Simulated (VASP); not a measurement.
# RbZn3CdP3 (a cell with a defect) in VASP: a series of runs

Runs on RbZn3CdP3 (a cell with a defect). Level: PBE. Tasks: single point.

Everything below comes from runs of VASP 6.6.1. Logs are shortened: lines on timing, memory, paths and dates and some standing lists are left out, and cuts for length are marked.

### 1 Starting point

The cell holds a defect, 8 atoms: a = 4.135 Å, b = 4.157 Å, c = 10.393 Å, α = 90.14°, β = 88.86°, γ = 89.95°.

The cell was built by a generator and needn't be a form met in nature.

### 2 Single point, PBE

INCAR

```
PREC = Accurate ; ENCUT = 520
EDIFF = 1E-6 ; ISMEAR = 1
SIGMA = 0.121 ; LREAL = F
LASPH = T ; NELM = 80
ALGO = Fast ; ISIF = 2
LWAVE = F ; LCHARG = F
GGA = PE ; NBANDS = 46
```

KPOINTS

```
regular mesh
0
Gamma
  4 4 2
```

POSCAR

```
RbZn3CdP3
1.0
    4.1352310000      0.0018990000      0.0412540000
    0.0018990000      4.1566360000     -0.0050840000
    0.1023300000     -0.0126100000     10.3926870000
Rb Zn Cd P
1 3 1 3
Direct
    1.0347082403      0.9875272800      0.5091478012
   -0.0116432658      0.5336556322      0.1595639738
    0.9735902293      0.4931767413      0.8507569620
    0.4461267610      1.0074948125      0.8491992100
    0.5131295688      0.9934757608      0.1522240768
    0.5218940348      0.4684254751      0.2861435410
    0.4578892430      0.4711558722      0.7203799743
    1.0270627512     -0.0386334528      0.9835203486
```

Potentials or basis: VASP PAW PBE potentials, release 64 (Rb_sv, Zn, Cd, P).

Launch:

```console
$ cat potpaw_PBE.64/Rb_sv/POTCAR potpaw_PBE.64/Zn/POTCAR potpaw_PBE.64/Cd/POTCAR potpaw_PBE.64/P/POTCAR > POTCAR
$ mpirun -np 1 vasp_std > vasp.out
```

OUTCAR:

```text
PREC = Accurate
   ENCUT = 520
   EDIFF = 1E-6
   ISMEAR = 1
   LREAL = F
   LASPH = T
   NELM = 80
   ISIF = 2
   GGA = PE

 ion  position               nearest neighbor table
   1  0.035  0.988  0.509-   7 3.47   7 3.56   6 3.64   6 3.72   6 3.75   7 3.78   6 3.83   7 3.87
                             4 3.95   2 4.10   3 4.11   3 4.12   5 4.17   4 4.25   2 4.30   5 4.33
   2  0.988  0.534  0.160-   6 2.33   8 2.56   6 2.61   5 2.74   5 2.89   5 2.99   8 3.00   5 3.12
                             1 4.10   1 4.30
   3  0.974  0.493  0.851-   8 2.40   7 2.40   7 2.55   8 2.62   4 2.81   4 2.90   4 2.97   1 4.11
                             1 4.12
   4  0.446  0.007  0.849-   8 2.21   7 2.35   7 2.60   3 2.81   8 2.81   3 2.90   3 2.97   5 3.17
                             1 3.95   1 4.25
   5  0.513  0.993  0.152-   6 2.41   6 2.59   8 2.70   8 2.73   2 2.74   2 2.89   2 2.99   2 3.12
                             4 3.17   1 4.17   1 4.33
   6  0.522  0.468  0.286-   2 2.33   5 2.41   5 2.59   2 2.61   1 3.64   1 3.72   1 3.75   1 3.83

   7  0.458  0.471  0.720-   4 2.35   3 2.40   3 2.55   4 2.60   1 3.47   1 3.56   1 3.78   1 3.87

   8  0.027  0.961  0.984-   4 2.21   3 2.40   2 2.56   3 2.62   5 2.70   5 2.73   4 2.81   2 3.00

  LATTYP: Found a triclinic cell.
 ALAT       =    11.1093053851
 B/A-ratio  =     0.3722498453
 C/A-ratio  =     0.3741583653
 COS(alpha) =     0.0009038367
 COS(beta)  =     0.0026115341
 COS(gamma) =     0.3537073958

  Lattice vectors:

 A1 = (  -4.0329010000,  -0.0145090000,  10.3514330000)
 A2 = (  -4.1352310000,  -0.0018990000,  -0.0412540000)
 A3 = (  -0.0018990000,  -4.1566360000,   0.0050840000)

Analysis of symmetry for initial positions (statically):
=====================================================================
 Subroutine PRICEL returns:
 Original cell was already a primitive cell.

 Routine SETGRP: Setting up the symmetry group for a
 triclinic supercell.

 Subroutine GETGRP returns: Found  1 space group operations
 (whereof  1 operations were pure point group operations)
 out of a pool of  2 trial point group operations.

The static configuration has the point symmetry C_1 .

Analysis of symmetry for dynamics (positions and initial velocities):
=====================================================================
 Subroutine PRICEL returns:
 Original cell was already a primitive cell.

 Routine SETGRP: Setting up the symmetry group for a
 triclinic supercell.

 Subroutine GETGRP returns: Found  1 space group operations
 (whereof  1 operations were pure point group operations)
 out of a pool of  2 trial point group operations.

The dynamic configuration has the point symmetry C_1 .

[... 115 lines left out ...]
   PSTRESS=    0.0 pullay stress
   NELECT =      72.0000    total number of electrons
   NUPDOWN=      -1.0000    fix difference up-down
   EMIN   =  10.00;   EMAX   =-10.00  energy-range for DOS
   EFERMI =   0.00;   METHOD = LEGACY
   ISMEAR =     1;   SIGMA  =   0.12  broadening in eV -4-tet -1-fermi 0-gaus
   EFERMI_NEDOS =   21; number of points for ismear=-14 and -15
   IALGO  =     68    algorithm
   IMIX   =      4    mixing-type and parameters
     AMIX     =   0.40;   BMIX     =  1.00
     AMIX_MAG =   1.60;   BMIX_MAG =  1.00
  volume/ion in A,a.u.               =      22.33       150.67
  Fermi-wavevector in a.u.,A,eV,Ry     =   1.209327  2.285296 19.898122  1.462471
  Thomas-Fermi vector in A             =   2.344907
   LORBIT       =      0    0 simple, 1 ext, 2 COOP (PROOUT), +10 PAW based schemes
   GGA     = PE    functional components
   LHFCALC =     F    Hartree Fock is set to
   AEXX    =    0.0000 exact exchange contribution
   IVDW    =     0    specifies the selected vdW correction
   LEPSILON=     F    determine dielectric tensor
   LRPA    =     F    only Hartree local field effects (RPA)
 non-spin polarized calculation
 RMM-DIIS sequential band-by-band and
 Methfessel and Paxton  Order N= 1 SIGMA  =   0.12
  energy-cutoff  :      520.00
  volume of cell :      178.62
 maximum number of plane-waves:      4836
 NGX is ok and might be reduce to    32
   NGX = 15   NGY = 15   NGZ = 39

 number of electron      72.0000026 magnetization

 Free energy of the ion-electron system (eV)
  ---------------------------------------------------
  ext. energy  EPLUGINS =         0.00000000
  ---------------------------------------------------
  free energy    TOTEN  =       -22.48145019 eV

  energy without entropy =      -22.48208378  energy(sigma->0) =      -22.48166138

 E-fermi :   3.0201     XC(G=0):  -9.4255

 val. band max:        2.9373507514   @ k =   0.0000   0.0000   0.0000
 cond. band min:       3.4166322226   @ k =   0.0000   0.0000   0.0000
 fundamental gap:      0.4792814712
 Fermi energy:         3.0201009936

 k-point     1 :       0.0000    0.0000    0.0000
  band No.  band energies     occupation
      1     -24.4738      2.00000
      2      -9.2041      2.00000
      3      -8.8457      2.00000
      4      -8.4538      2.00000
      5      -8.4499      2.00000
      6      -8.1582      2.00000
[... 969 lines left out ...]
     45       9.4069      0.00000
     46       9.6308      0.00000

------------------------ aborting loop because EDIFF is reached ----------------------------------------

  FORCE on cell =-STRESS in cart. coord.  units (eV):
  Direction    XX          YY          ZZ          XY          YZ          ZX
  --------------------------------------------------------------------------------------
  -------------------------------------------------------------------------------------
  Total        3.3224133      4.7005452      2.6128455     -0.0042697      1.1065625     -3.1905832
  in kB       29.8014932     42.1631067     23.4367880     -0.0382988      9.9256813    -28.6189988
  external PRESSURE =      31.8004626 kB  Pullay stress =       0.0000000 kB

 VOLUME and BASIS-vectors are now :
 -----------------------------------------------------------------------------
  energy-cutoff  :      520.00
  volume of cell :      178.62
      direct lattice vectors                 reciprocal lattice vectors
     4.135231000  0.001899000  0.041254000     0.241848269 -0.000113404 -0.002381460
     0.001899000  4.156636000 -0.005084000    -0.000113403  0.240579571  0.000293025
     0.102330000 -0.012610000 10.392687000    -0.000960078  0.000118139  0.096231103

 POSITION                                       TOTAL-FORCE (eV/Angst)
 -----------------------------------------------------------------------------------
      0.19750      4.09844      5.28782        -0.109406     -0.032322      0.032638
      4.10442      2.21808      1.69636         0.850717     -0.284218     -0.033029
      4.11402      2.04108      8.87931        -0.564472     -0.109397     -0.496721
      1.93175      0.02129      8.84383         1.352000     -0.409212     -1.163184
      2.13937      4.12857      1.59814        -0.316958     -0.315368     -0.485677
      2.18832      1.94446      2.99295        -0.601347      0.804217      0.716781
      1.96809      1.95021      7.50318         0.572636      0.413755      0.172657
      0.21438      3.98370     10.21765        -1.183170     -0.067456      1.256535
 -----------------------------------------------------------------------------------
    total drift:                                0.003481      0.000494      0.002849

  FREE ENERGIE OF THE ION-ELECTRON SYSTEM (eV)
  ---------------------------------------------------
  free  energy   TOTEN  =       -22.4814501880 eV

  energy  without entropy=      -22.4820837779  energy(sigma->0) =      -22.48166138
```

OSZICAR:

```text
N       E                     dE             d eps       ncg     rms          rms(c)
DAV:   1     0.575087904275E+03    0.57509E+03   -0.32542E+04  1840   0.173E+03
DAV:   2     0.389141654181E+02   -0.53617E+03   -0.51670E+03  1840   0.416E+02
DAV:   3    -0.218663325092E+02   -0.60780E+02   -0.59785E+02  2076   0.139E+02
DAV:   4    -0.249364886836E+02   -0.30702E+01   -0.30614E+01  2530   0.250E+01
DAV:   5    -0.249901888978E+02   -0.53700E-01   -0.53647E-01  2682   0.299E+00    0.122E+01
RMM:   6    -0.225792973065E+02    0.24109E+01   -0.69753E+00  2060   0.139E+01    0.996E+00
RMM:   7    -0.224753257230E+02    0.10397E+00   -0.16300E+00  2248   0.684E+00    0.458E+00
RMM:   8    -0.224851933749E+02   -0.98677E-02   -0.40494E-01  2341   0.295E+00    0.171E+00
RMM:   9    -0.224796292517E+02    0.55641E-02   -0.78678E-02  2223   0.185E+00    0.331E-01
RMM:  10    -0.224806938030E+02   -0.10646E-02   -0.22516E-02  2514   0.717E-01    0.176E-01
RMM:  11    -0.224811537807E+02   -0.45998E-03   -0.50359E-03  2815   0.365E-01    0.123E-01
RMM:  12    -0.224813837477E+02   -0.22997E-03   -0.16576E-03  3025   0.189E-01    0.393E-02
RMM:  13    -0.224814168143E+02   -0.33067E-04   -0.48085E-04  3031   0.106E-01    0.208E-02
RMM:  14    -0.224814385965E+02   -0.21782E-04   -0.20263E-04  3409   0.511E-02    0.101E-02
RMM:  15    -0.224814450773E+02   -0.64809E-05   -0.58536E-05  3298   0.247E-02    0.357E-03
RMM:  16    -0.224814480117E+02   -0.29344E-05   -0.25591E-05  2890   0.161E-02    0.263E-03
RMM:  17    -0.224814494066E+02   -0.13949E-05   -0.13706E-05  2420   0.114E-02    0.196E-03
RMM:  18    -0.224814501880E+02   -0.78143E-06   -0.69935E-06  2099   0.860E-03
   1 F= -.22481450E+02 E0= -.22481661E+02  d E =0.633590E-03
```

It took 1.8 min on 1 thread of Intel Xeon 6975P-C (Granite Rapids), shared host; peak memory 0.38 GiB.

Results:

```yaml
Free_energy: -22.4815 eV
Pressure: 3.2 GPa
Largest_force: 1.830 eV/Å
Band_gap_on_the_k_mesh: 0.48 eV, direct
```

Forces on the atoms (eV/Å):
```
Rb  -0.109 -0.032  0.033
Zn   0.851 -0.284 -0.033
Zn  -0.564 -0.109 -0.497
Zn   1.352 -0.409 -1.163
Cd  -0.317 -0.315 -0.486
P   -0.601  0.804  0.717
P    0.573  0.414  0.173
P   -1.183 -0.067  1.257
```

Levels at points of the mesh, in eV from the valence-band top:
```tsv
k point	band 33	band 34	band 35	band 36	band 37	band 38	band 39	band 40
(0.00, 0.00, 0.00)	-1.52	-0.55	-0.27	0.00	0.48	1.01	1.39	1.91
(0.50, 0.00, 0.00)	-1.48	-1.16	-0.84	-0.53	0.81	1.77	2.68	3.01
(0.00, 0.50, 0.00)	-1.36	-1.11	-0.88	-0.66	1.05	1.47	2.54	2.77
(0.50, 0.50, 0.00)	-2.78	-2.66	-2.61	-1.75	0.78	1.33	1.69	2.32
(0.00, 0.00, 0.50)	-1.53	-0.94	-0.55	-0.07	0.51	1.50	1.70	1.98
(0.50, 0.00, 0.50)	-1.55	-0.90	-0.80	-0.52	1.10	1.68	2.67	2.86
(0.00, 0.50, 0.50)	-1.41	-0.96	-0.76	-0.67	1.32	1.39	2.42	2.92
(0.50, 0.50, 0.50)	-2.79	-2.70	-2.44	-2.13	1.03	1.45	1.80	3.00
```

### 3 Single point, PBE

INCAR

```
PREC     = Accurate       # precision mode
ENCUT    = 520            # plane-wave cutoff, eV
EDIFF    = 1E-7           # SCF threshold, eV
ISMEAR   = 1              # smearing method
SIGMA    = 0.121          # smearing width, eV
LREAL    = False          # projectors in reciprocal space
LASPH    = True           # aspherical terms in the spheres
NELM     = 80             # most SCF steps
ALGO     = Fast           # electronic algorithm
ISIF     = 2              # what is computed and relaxed
LWAVE    = False          # write WAVECAR
LCHARG   = False          # write CHGCAR
GGA      = PE             # functional
NBANDS   = 46             # bands
```

KPOINTS

```
Automatic mesh
0
Gamma
  4 4 2
```

POSCAR

```
RbZn3CdP3
1.0
    4.1352310000      0.0018990000      0.0412540000
    0.0018990000      4.1566360000     -0.0050840000
    0.1023300000     -0.0126100000     10.3926870000
Rb Zn Cd P
1 3 1 3
Direct
    1.0696292950      0.9822146922      0.5118299139
   -0.0038220918      0.5503259608      0.1618114289
    0.9422228937      0.4918823756      0.8444307297
    0.4405927186      1.0118452429      0.8499642113
    0.5134951937      0.9900291746      0.1423501523
    0.5175652873      0.4883924064      0.2993112704
    0.4534544050      0.4796204467      0.7328885766
    0.9995221890     -0.0815346621      0.9932736538
```

Potentials or basis: VASP PAW PBE potentials, release 64 (Rb_sv, Zn, Cd, P).

Launch:

```console
$ cat potpaw_PBE.64/Rb_sv/POTCAR potpaw_PBE.64/Zn/POTCAR potpaw_PBE.64/Cd/POTCAR potpaw_PBE.64/P/POTCAR > POTCAR
$ mpirun -np 1 vasp_std > vasp.out
```

Run time: 2.2 min. Hardware: 1 thread of Intel Xeon 6975P-C (Granite Rapids), shared host; peak memory 0.37 GiB.

Results (log left out):

```yaml
Free_energy: -22.5453 eV
Pressure: 3.1 GPa
Largest_force: 1.524 eV/Å
Band_gap_on_the_k_mesh: 0.69 eV, indirect (least direct gap 0.71 eV)
```

Forces on the atoms (eV/Å):
```
Rb  -0.166  0.021 -0.171
Zn   0.432 -0.928  1.129
Zn   0.064 -0.142  0.097
Zn   0.394 -0.643 -0.045
Cd  -0.549  0.844  0.873
P   -0.233 -0.058 -0.699
P    0.166  0.486 -0.694
P   -0.108  0.421 -0.490
```

Stress tensor (GPa, compression positive):
```
 3.22 -0.21 -1.61
-0.21  3.78 -0.48
-1.61 -0.48  2.40
```

Levels at points of the mesh, in eV from the valence-band top:
```csv
k point,band 34,band 35,band 36,band 37,band 38,band 39
"(0.00, 0.00, 0.00)",-0.54,-0.21,0.00,0.71,1.06,1.50
"(0.50, 0.00, 0.00)",-1.31,-0.89,-0.21,1.06,1.66,2.84
"(0.00, 0.50, 0.00)",-1.16,-0.95,-0.36,1.12,1.56,2.50
"(0.50, 0.50, 0.00)",-2.64,-2.43,-1.68,0.92,1.31,1.93
"(0.00, 0.00, 0.50)",-0.78,-0.54,-0.04,0.69,1.60,1.84
"(0.50, 0.00, 0.50)",-1.19,-0.67,-0.22,1.33,1.66,2.80
"(0.00, 0.50, 0.50)",-1.21,-0.72,-0.35,1.37,1.46,2.42
"(0.50, 0.50, 0.50)",-2.57,-2.18,-2.16,1.12,1.41,2.11
```

(Continued in part 2 of 2.)
